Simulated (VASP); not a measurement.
Computed with PBE GGA, VASP's PBE PAW potentials (set 64) (plane waves; VASP).

Input for VASP

**POSCAR**
```
LiI
1
    0.0000000000     3.0702000000     3.0702000000
    3.0702000000     0.0000000000     3.0702000000
    3.0702000000     3.0702000000     0.0000000000
Li I
1 1
Direct
  0.0000000000   0.0000000000   0.0000000000
  0.5000000000   0.5000000000   0.5000000000
```

File KPOINTS:
```
K-points
0
gamma
 8 8 8
```

### INCAR
```
ALGO  =  Normal   # blocked Davidson
ISMEAR  =  0   # Gaussian
NELM  =  100   # most electronic steps
LCHARG  =  .False.
LREAL  =  .False.
EDIFF  =  1E-7   # SCF stop (eV)
GGA  =  PE
LASPH  =  .True.
SYSTEM  =  LiI
PREC  =  Accurate
ISIF  =  2   # forces and stress, cell fixed
ENCUT  =  600   # plane-wave cut-off (eV)
SIGMA  =  0.05   # width (eV)
LWAVE  =  .False.
LMAXMIX  =  4   # l cut-off of mixed one-centre charges
```

POTCAR, in this order: Li_sv I (PBE.64 set). Program: vasp_std.

Unless said otherwise, spin-orbit coupling is left out, though it shifts the bands of the heavy elements here.

Task: Predict the energy per atom (σ→0), pressure, band gap (on the k-mesh).

Result: 
| Quantity | Result |
|---|---|
| energy per atom (σ→0) | -2.910 eV/atom |
| band gap (on the k-mesh) | 4.04 eV |
| pressure | -1.07 GPa |

OSZICAR:
```
...
DAV:   9    -0.581903344166E+01   -0.13976E-04   -0.12115E-04   729   0.989E-02    0.635E-02
DAV:  10    -0.581902949504E+01    0.39466E-05   -0.20099E-05   619   0.297E-02    0.408E-02
DAV:  11    -0.581905588672E+01   -0.26392E-04   -0.46278E-05   550   0.548E-02    0.195E-02
DAV:  12    -0.581905708805E+01   -0.12013E-05   -0.10195E-06   777   0.874E-03    0.652E-03
DAV:  13    -0.581905765571E+01   -0.56765E-06   -0.34105E-07   559   0.439E-03    0.265E-03
DAV:  14    -0.581905743243E+01    0.22327E-06   -0.35533E-08   317   0.181E-03    0.119E-03
DAV:  15    -0.581905736925E+01    0.63182E-07   -0.10455E-08   281   0.993E-04
   1 F= -.58190574E+01 E0= -.58190574E+01  d E =-.358302E-16
```

The compound is LiI in the rock salt structure. This cell was strained or had an atom moved on purpose.
